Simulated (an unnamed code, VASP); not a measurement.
## Cu3SeF: VASP beside the unnamed code

File INCAR:

```
SYSTEM = Cu3SeF
ALGO = Fast
EDIFF = 1E-6
ENCUT = 520
GGA = CA
ISIF = 2
ISMEAR = 0
LASPH = .True.
LCHARG = .True.
LELF = .True.
LREAL = .False.
LVHAR = .True.
LWAVE = .False.
NBANDS = 31
NELM = 100
PREC = Accurate
SIGMA = 0.05
```

KPOINTS

```
k-points
0
Gamma
  4 4 4
  0 0 0
```

Contents of POSCAR:

```
Cu3SeF
1.0
    4.0947561653      0.0000000000      0.0000000000
    0.0000000000      4.0947561653      0.0000000000
    0.0000000000      0.0000000000      4.0947561653
Se F Cu
1 1 3
Direct
    0.0000000000      0.0000000000      0.0000000000
    0.5000000000      0.5000000000      0.5000000000
    0.5000000000      0.5000000000      0.0000000000
    0.5000000000      0.0000000000      0.5000000000
    0.0000000000      0.5000000000      0.5000000000
```

Input for the unnamed code:

```yaml
crystal:
  lattice:
    - [4.0947561653, 0.0, 0.0]
    - [0.0, 4.0947561653, 0.0]
    - [0.0, 0.0, 4.0947561653]
  atoms:
    - { symbol: Se, position: [0.0, 0.0, 0.0] }
    - { symbol: F, position: [0.5, 0.5, 0.5] }
    - { symbol: Cu, position: [0.5, 0.5, 0.0] }
    - { symbol: Cu, position: [0.5, 0.0, 0.5] }
    - { symbol: Cu, position: [0.0, 0.5, 0.5] }
basis:
  ecutwfc: 420
kpoints:
  mp_grid: { grid: [4, 4, 4] }
hamiltonian:
  xc: lda
scf:
  occupations: { method: gaussian, width: 0.05 }
output:
  forces: true
  stress: true
  eigenvalues: true
```

The cell comes from a database or a generator and needn't be the stable form of this composition.

Alike in both runs: task single point; functional LDA; k mesh 4 × 4 × 4; occupations gaussian, width 0.05 eV; no spin polarisation.

```csv
,VASP,unnamed code
version,VASP 6.6.1,unnamed code
potentials or method,"VASP PAW LDA potentials, release 64 (Se, F, Cu)","scalar-relativistic, plane waves, PAW"
plane-wave cutoff (eV),520,420
valence electrons in the cell,46,80
```

```csv
,VASP,unnamed code,unnamed code less VASP
gap on the k mesh at the Fermi level (eV),none,none,-
pressure (GPa),-2.6,-2.9,-0.24
```

A gap of «none» marks a metal or a gap that the smearing closes. The two sets of potentials don't hold the same shells in valence.

Caveats: the k mesh is coarse (spacing up to 0.38 Å⁻¹), so the values aren't converged; the run has no spin polarisation; semilocal functionals often make such compounds metallic where correlation or magnetic order opens a gap, which also shifts bond lengths. With open d or f shells a metallic result of LDA can be an artefact of self-interaction; +U or a hybrid may open a gap.

Time and hardware:

- unnamed code: 4.2 s of wall time on 1 thread (processor not recorded), started by `dft run input.yaml --threads 1 --pin off --max-ram 1228MiB --backend cpu --events-out ev --progress --plain --runs-dir out`.

Each time is that of a single run on a shared host, so it is rough. A run may also have computed things that aren't shown. The unnamed code was a development build. These times show the scale of the cost.
